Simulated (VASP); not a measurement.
**A VASP study of Nb3Sb (r2SCAN): structure first, properties next**

What structure does Nb3Sb take at this level, and what are its properties? The steps: relaxing cell and atoms (r2SCAN), density, ELF and potential (r2SCAN), band structure (r2SCAN), total and projected DOS (r2SCAN), band structure (r2SCAN + SOC), electric field gradients (r2SCAN) and zone-centre phonons (r2SCAN). The start is a cell from a database of measured crystal structures.

Program: VASP 6.6.1. Level of theory: r2SCAN; plane waves and PAW (Nb_sv, Sb), in the first sound run; inputs show where later runs differ. Results are calculated unless marked as measured.

### 1. The starting structure

Before any relaxation, the start is as follows. Symmetry: Pm-3n, No. 223, cubic system. Conventional cell: a = 5.264 Å, b = 5.264 Å, c = 5.264 Å, α = 90.00°, β = 90.00°, γ = 90.00°. Nearest to Nb lie 2 Nb at 2.63 Å and 4 Sb at 2.94 Å. Nearest to Sb lie 12 Nb at 2.94 Å. Farther neighbours are not listed.

### 2. Relaxing cell and atoms (r2SCAN)

Properties are meant for the cell that this level of theory prefers, so cell and atoms are relaxed first (ISIF = 3) until forces and stress are small; EDIFFG sets the threshold. r2SCAN adds the kinetic-energy density, costs more than a GGA and is run with LASPH.

File INCAR:

```
SYSTEM = Nb3Sb
PREC = Accurate
ENCUT = 400
EDIFF = 1E-06
NELM = 100
ISMEAR = 1
SIGMA = 0.2
LREAL = .FALSE.
ALGO = Normal
METAGGA = R2SCAN
LASPH = .TRUE.
NBANDS = 54
LORBIT = 11
LWAVE = .FALSE.
LCHARG = .FALSE.
KPAR = 4
IBRION = 2
NSW = 60
ISIF = 3
EDIFFG = -0.01
```

File POSCAR:

```
Nb3Sb
1.0
    5.2643000000      0.0000000000      0.0000000000
    0.0000000000      5.2643000000      0.0000000000
    0.0000000000      0.0000000000      5.2643000000
Nb Sb
6 2
Direct
    0.2500000000      0.0000000000      0.5000000000
    0.5000000000      0.7500000000      0.0000000000
    0.7500000000      0.0000000000      0.5000000000
    0.5000000000      0.2500000000      0.0000000000
    0.0000000000      0.5000000000      0.7500000000
    0.0000000000      0.5000000000      0.2500000000
    0.0000000000      0.0000000000      0.0000000000
    0.5000000000      0.5000000000      0.5000000000
```

File KPOINTS:

```
Automatic mesh
0
Gamma
4 4 4
0 0 0
```

PAW data sets: Nb_sv and Sb (PBE family, release 64).

Launch:

```
$ mpirun -np 4 vasp_std
```

Log:

```text
[banner, memory and clock lines left out]
running    4 mpi-ranks, on    1 nodes
 distrk:  each k-point on    1 cores,    4 groups
 distr:  one band on    1 cores,    1 groups

 POSCAR found type information on POSCAR NbSb
 POSCAR found :  2 types and       8 ions
|                                                                             |
|               ----> ADVICE to this user running VASP <----                  |
|                                                                             |
|     You enforced a specific xc type in the INCAR file but a different       |
|     [... a line on the potential file left out ...]
|     I HOPE YOU KNOW WHAT YOU ARE DOING!                                     |
|                                                                             |

 LDA part: xc-table for (None), standard interpolation
 POSCAR, INCAR and KPOINTS ok, starting setup
 FFT: planning ... GRIDC
 FFT: planning ... GRID_SOFT
 FFT: planning ... GRID
 WAVECAR not read
 entering main loop
       N       E                     dE             d eps       ncg     rms          rms(c)
DAV:   1     0.815411320388E+03    0.81541E+03   -0.41972E+04  1112   0.141E+03
DAV:   2    -0.148041571044E+03   -0.96345E+03   -0.94416E+03  1330   0.577E+02
DAV:   3    -0.234010538641E+03   -0.85969E+02   -0.83628E+02  1784   0.121E+02
DAV:   4    -0.242393473365E+03   -0.83829E+01   -0.83170E+01  1898   0.350E+01
DAV:   5    -0.243027956947E+03   -0.63448E+00   -0.63304E+00  1832   0.901E+00    0.262E+01
DAV:   6    -0.203223458589E+03    0.39804E+02   -0.20934E+01  1608   0.296E+01    0.554E+00
DAV:   7    -0.203258776822E+03   -0.35318E-01   -0.11100E+00  1512   0.590E+00    0.291E+00
DAV:   8    -0.203324473354E+03   -0.65697E-01   -0.38942E-01  1720   0.351E+00    0.140E+00
DAV:   9    -0.203330632434E+03   -0.61591E-02   -0.67633E-02  1752   0.135E+00    0.496E-01
DAV:  10    -0.203333449572E+03   -0.28171E-02   -0.74564E-03  1536   0.509E-01    0.252E-01
DAV:  11    -0.203333349050E+03    0.10052E-03   -0.31692E-03  1536   0.324E-01    0.398E-02
DAV:  12    -0.203333349348E+03   -0.29803E-06   -0.30105E-04  1592   0.104E-01    0.200E-02
DAV:  13    -0.203333339656E+03    0.96916E-05   -0.32574E-05  1824   0.246E-02    0.644E-03
DAV:  14    -0.203333338746E+03    0.91000E-06   -0.19614E-06  1024   0.721E-03
   1 F= -.20333334E+03 E0= -.20333871E+03  d E =-.203333E+03
 curvature:   0.00 expect dE= 0.000E+00 dE for cont linesearch  0.000E+00
 trial: gam= 0.00000 g(F)=  0.451E-49 g(S)=  0.175E-01 ort = 0.000E+00 (trialstep = 0.100E+01)
 search vector abs. value=  0.175E-01
 bond charge predicted
       N       E                     dE             d eps       ncg     rms          rms(c)
DAV:   1    -0.203505669071E+03   -0.17233E+00   -0.79029E+00  1184   0.218E+01    0.326E+00
DAV:   2    -0.203368494323E+03    0.13717E+00   -0.79365E-01  1512   0.563E+00    0.158E+00
DAV:   3    -0.203320268394E+03    0.48226E-01   -0.24648E-01  1692   0.271E+00    0.626E-01
DAV:   4    -0.203322095696E+03   -0.18273E-02   -0.31843E-02  1544   0.638E-01    0.240E-01
DAV:   5    -0.203323624992E+03   -0.15293E-02   -0.10001E-02  1762   0.432E-01    0.217E-01
DAV:   6    -0.203324652872E+03   -0.10279E-02   -0.24839E-03  1928   0.163E-01    0.651E-02
DAV:   7    -0.203324693644E+03   -0.40772E-04   -0.34977E-04  1816   0.744E-02    0.129E-02
DAV:   8    -0.203324703360E+03   -0.97152E-05   -0.65694E-05  1496   0.286E-02    0.852E-03
DAV:   9    -0.203324702540E+03    0.81909E-06   -0.33473E-06  1088   0.825E-03
   2 F= -.20332470E+03 E0= -.20333082E+03  d E =0.863621E-02
 trial-energy change:    0.008636  1 .order    0.008370   -0.017488    0.034229
 step:   0.3313(harm=  0.3381)  dis= 0.00000  next Energy=  -203.336226 (dE=-0.289E-02)
 bond charge predicted
       N       E                     dE             d eps       ncg     rms          rms(c)
DAV:   1    -0.203417552392E+03   -0.92849E-01   -0.35258E+00  1142   0.146E+01    0.225E+00
DAV:   2    -0.203355426212E+03    0.62126E-01   -0.33950E-01  1466   0.376E+00    0.104E+00
DAV:   3    -0.203333871007E+03    0.21555E-01   -0.11138E-01  1678   0.185E+00    0.454E-01
DAV:   4    -0.203334853780E+03   -0.98277E-03   -0.15549E-02  1540   0.470E-01    0.172E-01
DAV:   5    -0.203335553199E+03   -0.69942E-03   -0.43690E-03  1762   0.287E-01    0.139E-01
DAV:   6    -0.203336150241E+03   -0.59704E-03   -0.11022E-03  1936   0.119E-01    0.564E-02
DAV:   7    -0.203336238296E+03   -0.88055E-04   -0.17224E-04  1826   0.519E-02    0.827E-03
DAV:   8    -0.203336234035E+03    0.42608E-05   -0.27007E-05  1282   0.193E-02    0.705E-03
DAV:   9    -0.203336234846E+03   -0.81096E-06   -0.15929E-06   842   0.650E-03
   3 F= -.20333623E+03 E0= -.20334187E+03  d E =-.289610E-02
 curvature:  -0.17 expect dE=-0.353E-07 dE for cont linesearch -0.353E-07
 trial: gam= 0.00000 g(F)=  0.206E-49 g(S)=  0.209E-06 ort =-0.605E-04 (trialstep = 0.866E+00)
 search vector abs. value=  0.209E-06
 reached required accuracy - stopping structural energy minimisation
```

Wall time 3 min (4 MPI ranks of AMD EPYC 7R13 (Zen 3), shared host); peak memory 0.89 GiB.

Lines that name or quote the potential files are left out of all logs, and their timing lines are given in words.

Parts of OUTCAR (step 2):

```text
ion  position               nearest neighbor table
   1  0.250  0.000  0.500-   3 2.63   3 2.63   8 2.94   7 2.94   8 2.94   7 2.94
   2  0.500  0.750  0.000-   4 2.63   4 2.63   8 2.94   8 2.94   7 2.94   7 2.94
   3  0.750  0.000  0.500-   1 2.63   1 2.63   8 2.94   7 2.94   8 2.94   7 2.94
   4  0.500  0.250  0.000-   2 2.63   2 2.63   8 2.94   8 2.94   7 2.94   7 2.94
   5  0.000  0.500  0.750-   6 2.63   6 2.63   8 2.94   7 2.94   7 2.94   8 2.94
   6  0.000  0.500  0.250-   5 2.63   5 2.63   8 2.94   7 2.94   7 2.94   8 2.94
   7  0.000  0.000  0.000-   1 2.94   2 2.94   3 2.94   4 2.94   5 2.94   6 2.94   1 2.94   3 2.94
                             5 2.94   6 2.94   2 2.94   4 2.94
   8  0.500  0.500  0.500-   1 2.94   2 2.94   3 2.94   4 2.94   5 2.94   6 2.94   2 2.94   4 2.94
                             1 2.94   3 2.94   5 2.94   6 2.94

  LATTYP: Found a simple cubic cell.
 ALAT       =     5.2643000000

 Subroutine GETGRP returns: Found 48 space group operations
 (whereof 24 operations were pure point group operations)

The static configuration has the point symmetry T_h .
 The point group associated with its full space group is O_h .

 Found     10 irreducible k-points:

   k-points           NKPTS =     10   k-points in BZ     NKDIM =     10   number of bands    NBANDS=     54

   dimension x,y,z NGX =    36 NGY =   36 NGZ =   36
   dimension x,y,z NGXF=    72 NGYF=   72 NGZF=   72

   ENCUT  =  400.0 eV  29.40 Ry    5.42 a.u.   8.58  8.58  8.58*2*pi/ulx,y,z

   NELECT =      88.0000    total number of electrons

 k-points in reciprocal lattice and weights: Automatic mesh
   0.00000000  0.00000000  0.00000000       0.016
   0.25000000  0.00000000  0.00000000       0.094
   0.50000000  0.00000000  0.00000000       0.047
   0.25000000  0.25000000  0.00000000       0.188
   0.50000000  0.25000000  0.00000000       0.188
   0.50000000  0.50000000  0.00000000       0.047
   0.25000000  0.25000000  0.25000000       0.125
   0.50000000  0.25000000  0.25000000       0.188
   0.50000000  0.50000000  0.25000000       0.094
   0.50000000  0.50000000  0.50000000       0.016

 average (electrostatic) potential at core
       1 -81.6670       2 -81.6670       3 -81.6670       4 -81.6670       5 -81.6670
       6 -81.6670       7 -85.8998       8 -85.8998

 E-fermi :  11.7780

 k-point     1 :       0.0000    0.0000    0.0000
  band No.  band energies     occupation
    ...
     40      10.8772      2.00000
     41      10.8772      2.00000
     42      10.8772      2.00000
     43      11.5923      2.03195
     44      11.5923      2.03195
     45      12.9512     -0.00000
     46      14.2913     -0.00000
     47      14.2913     -0.00000
     48      14.2913     -0.00000
     49      15.1860     -0.00000
    ...

 k-point     2 :       0.2500    0.0000    0.0000
  band No.  band energies     occupation
    ...
     40      10.8164      2.00000
     41      10.8164      2.00000
     42      10.8354      2.00000
     43      11.5875      2.03888
     44      11.6185      1.97881
     45      13.2488     -0.00000
     46      13.9577     -0.00000
     47      14.0256     -0.00000
     48      14.0256     -0.00000
     49      14.8194     -0.00000
    ...

 k-point     3 :       0.5000    0.0000    0.0000
  band No.  band energies     occupation
    ...
     40      10.4230      2.00000
     41      10.6228      2.00000
     42      10.6228      2.00000
     43      11.1538      2.00009
     44      11.1538      2.00009
     45      13.2253     -0.00000
     46      13.2253     -0.00000
     47      14.0007     -0.00000
     48      14.0007     -0.00000
     49      14.3892     -0.00000
    ...

  Total       -0.0033986     -0.0033986     -0.0033986      0.0000000      0.0000000      0.0000000
  in kB       -0.0371053     -0.0371053     -0.0371053      0.0000000      0.0000000      0.0000000
  external PRESSURE =      -0.0371053 kB  Pullay stress =       0.0000000 kB

  energy-cutoff  :      400.00
  volume of cell :      146.75
      direct lattice vectors                 reciprocal lattice vectors
     5.274641082  0.000000000 -0.000000000     0.189586359 -0.000000000  0.000000000
     0.000000000  5.274641082  0.000000000    -0.000000000  0.189586359 -0.000000000
    -0.000000000  0.000000000  5.274641082     0.000000000 -0.000000000  0.189586359

 POSITION                                       TOTAL-FORCE (eV/Angst)
 -----------------------------------------------------------------------------------
      1.31866      0.00000      2.63732         0.000000      0.000000      0.000000
      2.63732      3.95598      0.00000        -0.000000     -0.000000     -0.000000
      3.95598      0.00000      2.63732        -0.000000      0.000000     -0.000000
      2.63732      1.31866     -0.00000         0.000000      0.000000     -0.000000
      0.00000      2.63732      3.95598         0.000000      0.000000     -0.000000
      0.00000      2.63732      1.31866        -0.000000     -0.000000      0.000000
      0.00000      0.00000      0.00000        -0.000000     -0.000000      0.000000
      2.63732      2.63732      2.63732        -0.000000     -0.000000      0.000000
 -----------------------------------------------------------------------------------
    total drift:                                0.000000      0.000000     -0.000000

  FREE ENERGIE OF THE ION-ELECTRON SYSTEM (eV)
  ---------------------------------------------------
  free  energy   TOTEN  =      -203.3362348462 eV

  energy  without entropy=     -203.3531270359  energy(sigma->0) =     -203.34186558

 reached required accuracy - stopping structural energy minimisation

 total charge
# of ion       s       p       d       tot
------------------------------------------
    1        2.173   6.006   2.533  10.712
    2        2.173   6.006   2.533  10.712
    3        2.173   6.006   2.533  10.712
    4        2.173   6.006   2.533  10.712
    5        2.173   6.006   2.533  10.712
    6        2.173   6.006   2.533  10.712
    7        1.038   1.386   0.111   2.536
    8        1.038   1.386   0.111   2.536
--------------------------------------------------
tot         15.116  38.806  15.422  69.344

[... 3 further parts left out ...]
```

CONTCAR:

```
Nb3Sb
   1.00000000000000
     5.2746410823245267    0.0000000000000000   -0.0000000000000000
     0.0000000000000000    5.2746410823245267    0.0000000000000000
    -0.0000000000000000    0.0000000000000000    5.2746410823245267
  Nb              Sb
     6     2
Direct
     0.2500000000000000    0.0000000000000000    0.5000000000000000
     0.5000000000000000    0.7500000000000000    0.0000000000000000
     0.7500000000000000    0.0000000000000000    0.5000000000000000
     0.5000000000000000    0.2500000000000000    0.0000000000000000
     0.0000000000000000    0.5000000000000000    0.7500000000000000
     0.0000000000000000    0.5000000000000000    0.2500000000000000
     0.0000000000000000    0.0000000000000000    0.0000000000000000
     0.5000000000000000    0.5000000000000000    0.5000000000000000
```

The k-mesh is coarse for a metal. The PAW data sets were made with PBE, which is usual practice but a small mismatch for other functionals. The run keeps the 48 symmetry operations of its start, so it cannot find a distortion of lower symmetry.

Step by step:

| step | energy less that of the first step (eV) | largest force (eV/Å) | pressure (GPa) | volume (Å³) |
| --- | --- | --- | --- | --- |
| 1 | 0.0000 | 0.0000 | 1.08 | 145.89 |
| 2 | 0.0086 | 0.0000 | -2.08 | 148.50 |
| 3 | -0.0029 | 0.0000 | 0.00 | 146.75 |

| conventional cell, symmetrised | before | after | change |
| --- | --- | --- | --- |
| a (Å) | 5.264 | 5.275 | +0.2 % |
| b (Å) | 5.264 | 5.275 | +0.2 % |
| c (Å) | 5.264 | 5.275 | +0.2 % |
| volume (Å³/atom) | 18.24 | 18.34 | +0.6 % |

Final coordinates:

```cif
data_structure
_symmetry_space_group_name_H-M 'P 1'
_symmetry_Int_Tables_number 1
_cell_length_a 5.2746
_cell_length_b 5.2746
_cell_length_c 5.2746
_cell_angle_alpha 90.000
_cell_angle_beta 90.000
_cell_angle_gamma 90.000
_cell_volume 146.75
loop_
_atom_site_label
_atom_site_type_symbol
_atom_site_fract_x
_atom_site_fract_y
_atom_site_fract_z
_atom_site_occupancy
Nb1 Nb 0.25000 0.00000 0.50000 1
Nb2 Nb 0.50000 0.75000 0.00000 1
Nb3 Nb 0.75000 0.00000 0.50000 1
Nb4 Nb 0.50000 0.25000 0.00000 1
Nb5 Nb 0.00000 0.50000 0.75000 1
Nb6 Nb 0.00000 0.50000 0.25000 1
Sb7 Sb 0.00000 0.00000 0.00000 1
Sb8 Sb 0.50000 0.50000 0.50000 1
```

This step gave:

| Property | Result |
| --- | --- |
| electrons | 88 |
| bands | 54 |
| irreducible k-points | 10 |
| symmetry operations | 48 |
| free energy (TOTEN) | -203.3362 eV |
| energy at zero smearing | -203.3419 eV |
| Fermi energy | 11.78 eV |
| pressure | -0.003711 GPa |
| metallic | yes |
| SCF cycles over all ionic steps | 32 |

It ends with forces that vanish by symmetry and a pressure of 0.00 GPa. The volume lies +0.6 % from that of the database's start.

[end of part 1 of 6]

[Lines on the potential files, build, host, timing and source positions are cut from VASP's logs without a mark.]

[Logs are printed without paths, hosts, clocks, repeated set-up lines and the standing remarks that a program may print on its own settings, such as how far it seeks lower states.]

[Hosts, paths, dates, database ids (printed as entryN), source tags and the programs' standing remarks are cut or masked in the printed files.]

[A measured line is paired with the nearest computed mode of its activity, which favours agreement.]

[In band tables of VASP the shares of atoms and orbitals are scaled to a sum of 1 inside the atoms' spheres.]
